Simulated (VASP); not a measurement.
A VASP calculation is set up with these files.

### INCAR
```
SYSTEM  =  I
PREC  =  Accurate; ENCUT  =  300; LREAL  =  .FALSE.
LASPH  =  .TRUE.
EDIFF  =  1E-6; NELM  =  100; ALGO  =  Normal
LMAXMIX  =  4
ISMEAR  =  -1; SIGMA  =  0.02
GGA  =  PE
ISIF  =  2
LWAVE  =  .FALSE.; LCHARG  =  .FALSE.
```

### KPOINTS
```
Regular mesh
0
gamma
  3 3 2
0 0 0
```

**POSCAR**
```
I
1
    2.3950000000    -3.6350000000     0.0000000000
    2.3950000000     3.6350000000     0.0000000000
    0.0000000000     0.0000000000     9.7900000000
I
4
Direct
  0.8454110000   0.8539650000   0.8779110000
  0.6538680000   0.6526200000   0.3840550000
  0.3404720000   0.3378900000   0.6216430000
  0.1602490000   0.1555250000   0.1163900000
```

POTCAR, in this order: I (PBE.64 set). Program: vasp_std.

Write an equivalent input for the unnamed code.

One equivalent input (not run):
Unnamed-code input:
```yaml
crystal:
  lattice:
    - [2.3950000, -3.6350000, 0.0000000]
    - [2.3950000, 3.6350000, 0.0000000]
    - [0.0000000, 0.0000000, 9.7900000]
  atoms:
    - { symbol: I, position: [0.8454110, 0.8539650, 0.8779110] }
    - { symbol: I, position: [0.6538680, 0.6526200, 0.3840550] }
    - { symbol: I, position: [0.3404720, 0.3378900, 0.6216430] }
    - { symbol: I, position: [0.1602490, 0.1555250, 0.1163900] }
kpoints:
  mp_grid: { grid: [3, 3, 2] }
hamiltonian:
  xc: pbe
  pseudopotentials: { kind: paw }
scf:
  occupations: { method: fermi_dirac, width: 0.02 }
  max_iter: 100
output: { forces: true, stress: true, eigenvalues: true }
```
Limits of the translation: each code has its own PAW files, so the cut-off isn't converted (ENCUT is set for VASP's; basis.ecutwfc is left out, and the unnamed code then takes the one that its files recommend); the unnamed code stops its SCF on the density residual and VASP on the energy change (EDIFF).

The structure is a typed I crystal (Cmce). The cell was not relaxed at this level, atoms are displaced from their ideal sites. The k-mesh is coarse (spacing up to 0.52 per Å, 2π included), so the numbers may not be converged in it.
